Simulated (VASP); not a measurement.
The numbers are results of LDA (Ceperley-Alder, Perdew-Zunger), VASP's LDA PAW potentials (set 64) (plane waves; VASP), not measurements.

Input for VASP

KPOINTS:
```
Automatic
0
G
13 13 7
```

INCAR:
```
! general
SYSTEM   =  ZrSe2
PREC     =  Accurate
ENCUT    =  520
LREAL    =  .FALSE.
LASPH    =  .TRUE.

! electronic loop
EDIFF    =  1E-7
NELM     =  100
ALGO     =  Normal
LMAXMIX  =  4

! smearing
ISMEAR   =  -5

! ions
ISIF     =  2

! output
LWAVE    =  .FALSE.
LCHARG   =  .TRUE.
LORBIT   =  11
NEDOS    =  601
```

### POSCAR
```
ZrSe2
1
    1.8487896226    -3.2021977734     0.0000000000
    1.8487896226     3.2021977734     0.0000000000
    0.0000000000    -0.0000000000     5.9514034088
Zr Se
1 2
Direct
  0.0000000000   1.0000000000   0.0000000000
  0.3333330000   0.6666670000   0.2663425151
  0.6666670000   0.3333330000   0.7336574849
```

POTCAR, in this order: Zr_sv Se (LDA.64 set). Program: vasp_std.

### Question
Estimate the energy per atom (σ→0), band gap (on the k-mesh).

### Answer

The energy per atom (σ→0) comes out as -7.219 eV/atom and the band gap (on the k-mesh) comes out as none (metal, semimetal or under 0.01 eV).

OSZICAR:
```
...
DAV:   9    -0.216580947072E+02    0.10827E-02   -0.11110E-02  4760   0.838E-01    0.208E-01
DAV:  10    -0.216581833886E+02   -0.88681E-04   -0.89725E-04  6472   0.223E-01    0.817E-02
DAV:  11    -0.216581475756E+02    0.35813E-04   -0.42111E-05  5272   0.384E-02    0.244E-02
DAV:  12    -0.216581528908E+02   -0.53152E-05   -0.90851E-06  4720   0.259E-02    0.439E-03
DAV:  13    -0.216581524688E+02    0.42201E-06   -0.39959E-07  5816   0.483E-03    0.158E-03
DAV:  14    -0.216581522154E+02    0.25339E-06   -0.42211E-08  3184   0.158E-03    0.364E-04
DAV:  15    -0.216581521483E+02    0.67151E-07   -0.63980E-09  3208   0.588E-04
   1 F= -.21658152E+02 E0= -.21658152E+02  d E =0.000000E+00
```

The compound is ZrSe2 in the 1T layered structure. It was relaxed first, which changed the volume by -7 %.
